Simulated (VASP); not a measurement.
Computed with PW91 GGA, VASP's PBE PAW potentials (set 64) (plane waves; VASP).

VASP input:

### INCAR
```
SYSTEM  =  Cs
PREC  =  Accurate; ENCUT  =  520; LREAL  =  .FALSE.
LASPH  =  .TRUE.
EDIFF  =  1E-7; NELM  =  100; ALGO  =  Normal
LMAXMIX  =  4
ISMEAR  =  1; SIGMA  =  0.1
GGA  =  91
ISIF  =  2
LWAVE  =  .FALSE.; LCHARG  =  .FALSE.
```

### KPOINTS
```
Automatic mesh
0
Gamma
9 9 9
0 0 0
```

### POSCAR
```
Cs
1
   -3.0670737769     3.0670737769     3.0670737769
    3.0670737769    -3.0670737769     3.0670737769
    3.0670737769     3.0670737769    -3.0670737769
Cs
1
Direct
  0.0000000000   0.0000000000   0.0000000000
```

POTCAR, in this order: Cs_sv (PBE.64 set). Program: vasp_std.

Output

OSZICAR:
```
       N       E                     dE             d eps       ncg     rms          rms(c)
DAV:   1     0.558379950512E+02    0.55838E+02   -0.30087E+03   560   0.790E+02
DAV:   2     0.399733752532E+01   -0.51841E+02   -0.50295E+02   776   0.121E+02
DAV:   3    -0.792354847433E+00   -0.47897E+01   -0.47897E+01   568   0.466E+01
DAV:   4    -0.852130698020E+00   -0.59776E-01   -0.59776E-01  1040   0.637E+00
DAV:   5    -0.852209490671E+00   -0.78793E-04   -0.78793E-04   736   0.124E-01    0.214E-01
DAV:   6    -0.851169691564E+00    0.10398E-02   -0.32418E-03   976   0.330E-01    0.122E-01
DAV:   7    -0.851505446216E+00   -0.33575E-03   -0.49660E-03   696   0.424E-01    0.479E-02
DAV:   8    -0.851789708548E+00   -0.28426E-03   -0.43276E-04   784   0.156E-01    0.824E-03
DAV:   9    -0.851794337267E+00   -0.46287E-05   -0.79405E-06   888   0.160E-02    0.364E-03
DAV:  10    -0.851794888367E+00   -0.55110E-06   -0.36221E-06   784   0.102E-02    0.945E-04
DAV:  11    -0.851795155127E+00   -0.26676E-06   -0.31034E-07   872   0.334E-03    0.505E-04
DAV:  12    -0.851795198546E+00   -0.43419E-07   -0.72346E-08   664   0.163E-03
   1 F= -.85179520E+00 E0= -.85144496E+00  d E =-.105073E-02
```

File OUTCAR:
```
------------------------ aborting loop because EDIFF is reached ----------------------------------------
  FORCE on cell =-STRESS in cart. coord.  units (eV):
  Direction    XX          YY          ZZ          XY          YZ          ZX
  --------------------------------------------------------------------------------------
  Total        0.0036198      0.0036198      0.0036198      0.0000000     -0.0000000     -0.0000000
  in kB        0.0502536      0.0502536      0.0502536      0.0000000     -0.0000000     -0.0000000
  external PRESSURE =       0.0502536 kB  Pullay stress =       0.0000000 kB
  volume of cell :      115.41
      direct lattice vectors                 reciprocal lattice vectors
    -3.067073777  3.067073777  3.067073777     0.000000000  0.163021837  0.163021837
     3.067073777 -3.067073777  3.067073777     0.163021837  0.000000000  0.163021837
     3.067073777  3.067073777 -3.067073777     0.163021837  0.163021837  0.000000000
 POSITION                                       TOTAL-FORCE (eV/Angst)
 -----------------------------------------------------------------------------------
      0.00000      0.00000      0.00000         0.000000     -0.000000     -0.000000
 -----------------------------------------------------------------------------------
    total drift:                               -0.000000     -0.000000     -0.000000
  FREE ENERGIE OF THE ION-ELECTRON SYSTEM (eV)
  ---------------------------------------------------
  free  energy   TOTEN  =        -0.8517951985 eV

  energy  without entropy=       -0.8507444700  energy(sigma->0) =       -0.85144496
```
(Selected blocks of OUTCAR.)

**OUTCAR**
```
 val. band max:        0.4269679892   @ k =  -0.3333   0.4444   0.1111

 cond. band min:       0.4896790714   @ k =  -0.4444   0.4444   0.1111


 Fermi energy:         0.4400381615

 k-point     1 :       0.0000    0.0000    0.0000
  band No.  band energies     occupation
      1     -23.4012      2.00000
      2     -10.1946      2.00000
      3     -10.1946      2.00000
      4     -10.1946      2.00000
      5      -1.2362      2.00000
      6       2.8919      0.00000
      7       2.8919      0.00000
      8       2.8919      0.00000

 k-point     2 :       0.1111    0.0000    0.0000
  band No.  band energies     occupation
      1     -23.4004      2.00000
      2     -10.2110      2.00000
      3     -10.2000      2.00000
      4     -10.1946      2.00000
      5      -1.1006      2.00000
      6       2.7514      0.00000
      7       2.7578      0.00000
      8       3.0278      0.00000

 k-point     3 :       0.2222    0.0000    0.0000
  band No.  band energies     occupation
      1     -23.3985      2.00000
      2     -10.2519      2.00000
      3     -10.2134      2.00000
      4     -10.1947      2.00000
      5      -0.7179      2.00000
      6       2.2872     -0.00000
      7       2.4666      0.00000
      8       3.4279      0.00000

 k-point     4 :       0.3333    0.0000    0.0000
  band No.  band energies     occupation
      1     -23.3962      2.00000
      2     -10.2972      2.00000
      3     -10.2286      2.00000
      4     -10.1947      2.00000
      5      -0.1673      2.00000
      6       1.7768     -0.00000
      7       2.2142     -0.00000
      8       3.6769      0.00000

 k-point     5 :       0.4444    0.0000    0.0000
  band No.  band energies     occupation
      1     -23.3948      2.00000
      2     -10.3262      2.00000
      3     -10.2384      2.00000
      4     -10.1948      2.00000
      5       0.3621      1.96929
      6       1.3907     -0.00000
      7       2.0746     -0.00000
...
```

Unless said otherwise, spin-orbit coupling is left out, though it shifts the bands of the heavy elements here.

The system is Cs in the bcc structure, a metal: the space between the printed "val. band max" and "cond. band min" comes from the finite k-mesh and is no band gap. It was relaxed first.
